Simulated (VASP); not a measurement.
Calculation: r2SCAN meta-GGA, VASP's PBE PAW potentials (set 64) (plane waves; VASP).

Input for VASP

### INCAR
```
SYSTEM = CdIn2S4
PREC = Accurate
ENCUT = 400
EDIFF = 1E-6
NELM = 100
ALGO = Normal
LREAL = Auto
LASPH = .TRUE.
ISMEAR = 0
SIGMA = 0.05
METAGGA = R2SCAN
LMIXTAU = .TRUE.
LMAXMIX = 4
LWAVE = .FALSE.
LCHARG = .FALSE.
IBRION = 2
ISIF = 3
NSW = 60
EDIFFG = -0.02
```

**KPOINTS**
```
Automatic mesh
0
Gamma
3 3 3
0 0 0
```

File POSCAR:
```
CdIn2S4
1
   -0.0000000000     5.4271038214     5.4271038214
    5.4271038214    -0.0000000000     5.4271038214
    5.4271038214     5.4271038214    -0.0000000000
Cd In S
2 4 8
Direct
  1.0000000000   0.0000000000   0.0000000000
  0.2500000000   0.2500000000   0.2500000000
  0.6250000000   0.1250000000   0.6250000000
  0.1250000000   0.6250000000   0.6250000000
  0.6250000000   0.6250000000   0.1250000000
  0.6250000000   0.6250000000   0.6250000000
  0.3844009508   0.8467971477   0.3844009508
  0.4032028523   0.8655990492   0.8655990492
  0.3844009508   0.3844009508   0.8467971477
  0.8655990492   0.4032028523   0.8655990492
  0.3844009508   0.3844009508   0.3844009508
  0.8655990492   0.8655990492   0.8655990492
  0.8467971477   0.3844009508   0.3844009508
  0.8655990492   0.8655990492   0.4032028523
```

POTCAR, in this order: Cd In_d S (PBE.64 set). Program: vasp_std.

Output of the run:

### OSZICAR
```
       N       E                     dE             d eps       ncg     rms          rms(c)
DAV:   1     0.110857119033E+04    0.11086E+04   -0.48625E+04   600   0.158E+03
DAV:   2    -0.198879293971E+02   -0.11285E+04   -0.10918E+04   608   0.455E+02
DAV:   3    -0.219170113963E+03   -0.19928E+03   -0.19281E+03   680   0.199E+02
DAV:   4    -0.234371969563E+03   -0.15202E+02   -0.14995E+02   736   0.528E+01
DAV:   5    -0.235021486110E+03   -0.64952E+00   -0.64840E+00   792   0.116E+01    0.228E+01
DAV:   6    -0.214696502184E+03    0.20325E+02   -0.17744E+01   760   0.530E+01    0.165E+01
DAV:   7    -0.203363094654E+03    0.11333E+02   -0.56514E+00   656   0.111E+01    0.893E+00
DAV:   8    -0.207108576800E+03   -0.37455E+01   -0.51009E+00   680   0.960E+00    0.500E+00
DAV:   9    -0.205655899140E+03    0.14527E+01   -0.14171E+00   642   0.683E+00    0.295E+00
DAV:  10    -0.205621028887E+03    0.34870E-01   -0.35241E-01   784   0.258E+00    0.159E+00
DAV:  11    -0.205748577490E+03   -0.12755E+00   -0.12455E-01   690   0.185E+00    0.101E+00
DAV:  12    -0.205749682479E+03   -0.11050E-02   -0.48738E-03   856   0.339E-01    0.126E+00
DAV:  13    -0.205753020794E+03   -0.33383E-02   -0.96727E-04   794   0.197E-01    0.112E+00
DAV:  14    -0.205751739183E+03    0.12816E-02   -0.27025E-03   760   0.298E-01    0.653E-01
DAV:  15    -0.205753891347E+03   -0.21522E-02   -0.18000E-03   672   0.229E-01    0.556E-01
DAV:  16    -0.205753855710E+03    0.35637E-04   -0.18118E-04   688   0.713E-02    0.548E-01
DAV:  17    -0.205753907253E+03   -0.51542E-04   -0.72972E-05   680   0.477E-02    0.423E-01
DAV:  18    -0.205753962473E+03   -0.55220E-04   -0.37121E-05   728   0.360E-02    0.289E-01
DAV:  19    -0.205753956442E+03    0.60310E-05   -0.13578E-05   656   0.183E-02    0.229E-01
DAV:  20    -0.205753965443E+03   -0.90011E-05   -0.43011E-06   552   0.141E-02    0.170E-01
DAV:  21    -0.205753957038E+03    0.84044E-05   -0.94196E-06   712   0.204E-02    0.413E-02
DAV:  22    -0.205753959475E+03   -0.24370E-05   -0.30277E-06   512   0.953E-03    0.401E-02
DAV:  23    -0.205753957622E+03    0.18535E-05   -0.63602E-07   392   0.497E-03    0.190E-02
DAV:  24    -0.205753957226E+03    0.39577E-06   -0.38280E-07   392   0.357E-03
   1 F= -.20575396E+03 E0= -.20575396E+03  d E =-.205754E+03
       N       E                     dE             d eps       ncg     rms          rms(c)
DAV:   1    -0.206497771918E+03   -0.74381E+00   -0.21195E+01   786   0.439E+01    0.683E+00
DAV:   2    -0.205860097539E+03    0.63767E+00   -0.15857E+00   782   0.127E+01    0.232E+00
DAV:   3    -0.205765204463E+03    0.94893E-01   -0.24604E-01   784   0.484E+00    0.158E+00
DAV:   4    -0.205718885414E+03    0.46319E-01   -0.12694E-01   706   0.271E+00    0.563E-01
DAV:   5    -0.205762928434E+03   -0.44043E-01   -0.48049E-02   600   0.126E+00    0.312E-01
DAV:   6    -0.205764543345E+03   -0.16149E-02   -0.60435E-03   628   0.535E-01    0.206E-01
DAV:   7    -0.205765385642E+03   -0.84230E-03   -0.20586E-03   666   0.229E-01    0.567E-02
DAV:   8    -0.205765517682E+03   -0.13204E-03   -0.10375E-03   600   0.177E-01    0.328E-02
DAV:   9    -0.205766096747E+03   -0.57906E-03   -0.23862E-04   620   0.875E-02    0.318E-02
DAV:  10    -0.205766102139E+03   -0.53923E-05   -0.11014E-05   798   0.161E-02    0.397E-02
DAV:  11    -0.205766104997E+03   -0.28579E-05   -0.37192E-07   390   0.434E-03    0.421E-02
DAV:  12    -0.205766100822E+03    0.41749E-05   -0.30068E-06   508   0.152E-02    0.264E-02
DAV:  13    -0.205766091740E+03    0.90819E-05   -0.70505E-05   736   0.520E-02    0.146E-01
DAV:  14    -0.205766086973E+03    0.47670E-05   -0.66190E-05   720   0.646E-02    0.424E-02
DAV:  15    -0.205766097803E+03   -0.10830E-04   -0.85777E-06   536   0.172E-02    0.286E-02
DAV:  16    -0.205766102508E+03   -0.47053E-05   -0.10025E-06   384   0.869E-03    0.307E-02
DAV:  17    -0.205766098897E+03    0.36113E-05   -0.58765E-07   344   0.854E-03    0.581E-03
DAV:  18    -0.205766103607E+03   -0.47105E-05   -0.64730E-07   344   0.556E-03    0.774E-04
DAV:  19    -0.205766103891E+03   -0.28410E-06   -0.13365E-07   308   0.270E-03
   2 F= -.20576610E+03 E0= -.20576610E+03  d E =-.121467E-01
       N       E                     dE             d eps       ncg     rms          rms(c)
DAV:   1    -0.205904385445E+03   -0.13828E+00   -0.35220E+00   786   0.170E+01    0.283E+00
DAV:   2    -0.205791815698E+03    0.11257E+00   -0.28264E-01   782   0.582E+00    0.899E-01
DAV:   3    -0.205776259304E+03    0.15556E-01   -0.43688E-02   782   0.210E+00    0.617E-01
DAV:   4    -0.205765190246E+03    0.11069E-01   -0.24670E-02   704   0.114E+00    0.208E-01
DAV:   5    -0.205776288387E+03   -0.11098E-01   -0.11340E-02   592   0.622E-01    0.143E-01
DAV:   6    -0.205776941860E+03   -0.65347E-03   -0.87924E-04   628   0.198E-01    0.843E-02
DAV:   7    -0.205776978991E+03   -0.37131E-04   -0.34343E-04   694   0.928E-02    0.225E-02
DAV:   8    -0.205777058445E+03   -0.79454E-04   -0.27491E-04   598   0.983E-02    0.138E-02
DAV:   9    -0.205777177187E+03   -0.11874E-03   -0.50155E-05   616   0.419E-02    0.117E-02
DAV:  10    -0.205777178134E+03   -0.94682E-06   -0.19732E-06   536   0.771E-03
   3 F= -.20577718E+03 E0= -.20577718E+03  d E =-.232209E-01
       N       E                     dE             d eps       ncg     rms          rms(c)
DAV:   1    -0.205777273587E+03   -0.96399E-04   -0.28937E-03   786   0.496E-01    0.886E-02
DAV:   2    -0.205777190166E+03    0.83421E-04   -0.22325E-04   780   0.159E-01    0.296E-02
DAV:   3    -0.205777176219E+03    0.13947E-04   -0.37637E-05   784   0.629E-02    0.166E-02
DAV:   4    -0.205777165288E+03    0.10931E-04   -0.17758E-05   708   0.292E-02    0.478E-03
DAV:   5    -0.205777172132E+03   -0.68440E-05   -0.54837E-06   508   0.132E-02    0.288E-03
DAV:   6    -0.205777171157E+03    0.97422E-06   -0.75071E-07   318   0.757E-03
   4 F= -.20577717E+03 E0= -.20577717E+03  d E =-.232139E-01
       N       E                     dE             d eps       ncg     rms          rms(c)
DAV:   1    -0.205777598880E+03   -0.42675E-03   -0.57633E-02   592   0.994E-01    0.176E-01
DAV:   2    -0.205777910263E+03   -0.31138E-03   -0.53430E-03   804   0.356E-01    0.948E-02
DAV:   3    -0.205777914100E+03   -0.38372E-05   -0.16438E-04   812   0.815E-02    0.678E-02
DAV:   4    -0.205777896070E+03    0.18030E-04   -0.65742E-05   878   0.490E-02    0.345E-02
DAV:   5    -0.205777897298E+03   -0.12285E-05   -0.10131E-05   640   0.176E-02    0.145E-02
DAV:   6    -0.205777893031E+03    0.42666E-05   -0.81098E-06   576   0.162E-02    0.919E-03
DAV:   7    -0.205777895657E+03   -0.26252E-05   -0.60947E-06   544   0.139E-02    0.274E-03
DAV:   8    -0.205777896517E+03   -0.86051E-06   -0.76523E-07   366   0.487E-03
   5 F= -.20577790E+03 E0= -.20577790E+03  d E =-.725360E-03
```

OUTCAR:
```
------------------------ aborting loop because EDIFF is reached ----------------------------------------
  FORCE on cell =-STRESS in cart. coord.  units (eV):
  Direction    XX          YY          ZZ          XY          YZ          ZX
  --------------------------------------------------------------------------------------
  Total       -0.0476647     -0.0476647     -0.0476647      0.0000000      0.0000000      0.0000000
  in kB       -0.2346979     -0.2346979     -0.2346979      0.0000000      0.0000000      0.0000000
  external PRESSURE =      -0.2346979 kB  Pullay stress =       0.0000000 kB
  volume of cell :      325.39
      direct lattice vectors                 reciprocal lattice vectors
    -0.000000000  5.459122719  5.459122719    -0.091589808  0.091589808  0.091589808
     5.459122719  0.000000000  5.459122719     0.091589808 -0.091589808  0.091589808
     5.459122719  5.459122719 -0.000000000     0.091589808  0.091589808 -0.091589808
 POSITION                                       TOTAL-FORCE (eV/Angst)
 -----------------------------------------------------------------------------------
      0.00000      0.00000      0.00000        -0.000000     -0.000000     -0.000000
      2.72956      2.72956      2.72956        -0.000000     -0.000000     -0.000000
      4.09434      6.82390      4.09434        -0.000000     -0.000000     -0.000000
      6.82390      4.09434      4.09434        -0.000000     -0.000000     -0.000000
      4.09434      4.09434      6.82390        -0.000000     -0.000000     -0.000000
      6.82390      6.82390      6.82390        -0.000000     -0.000000     -0.000000
      6.71999      4.19826      6.71999        -0.011310      0.011310     -0.011310
      9.44955      6.92782      6.92782        -0.011310      0.011310      0.011310
      6.71999      6.71999      4.19826        -0.011310     -0.011310      0.011310
      6.92782      9.44955      6.92782         0.011310     -0.011310      0.011310
      4.19826      4.19826      4.19826         0.011310      0.011310      0.011310
      9.44955      9.44955      9.44955        -0.011310     -0.011310     -0.011310
      4.19826      6.71999      6.71999         0.011310     -0.011310     -0.011310
      6.92782      6.92782      9.44955         0.011310      0.011310     -0.011310
 -----------------------------------------------------------------------------------
    total drift:                                0.000000      0.000000      0.000000
  FREE ENERGIE OF THE ION-ELECTRON SYSTEM (eV)
  ---------------------------------------------------
  free  energy   TOTEN  =      -205.7778965171 eV

  energy  without entropy=     -205.7778965171  energy(sigma->0) =     -205.77789652

 reached required accuracy - stopping structural energy minimisation
```
(Selected blocks of OUTCAR.)

**CONTCAR**
```
CdIn2S4
   1.00000000000000
    -0.0000000000000000    5.4591227185793025    5.4591227185793025
     5.4591227185793025    0.0000000000000000    5.4591227185793025
     5.4591227185793025    5.4591227185793025   -0.0000000000000000
  Cd              In              S
     2     4     8
Direct
     0.0000000000000000    0.0000000000000000    0.0000000000000000
     0.2500000000000000    0.2500000000000000    0.2500000000000000
     0.6250000000000000    0.1250000000000000    0.6250000000000000
     0.1250000000000000    0.6250000000000000    0.6250000000000000
     0.6250000000000000    0.6250000000000000    0.1250000000000000
     0.6250000000000000    0.6250000000000000    0.6250000000000000
     0.3845177137977699    0.8464468587066920    0.3845177137977699
     0.4035531412933080    0.8654822862022300    0.8654822862022300
     0.3845177137977699    0.3845177137977699    0.8464468587066920
     0.8654822862022300    0.4035531412933080    0.8654822862022300
     0.3845177137977699    0.3845177137977699    0.3845177137977699
     0.8654822862022300    0.8654822862022300    0.8654822862022300
     0.8464468587066920    0.3845177137977699    0.3845177137977699
     0.8654822862022300    0.8654822862022300    0.4035531412933080
```

The compound is CdIn2S4 in the spinel structure. This run relaxes it. Symmetry was kept, so distortions that lower it aren't found. The start is the result of an earlier pass.
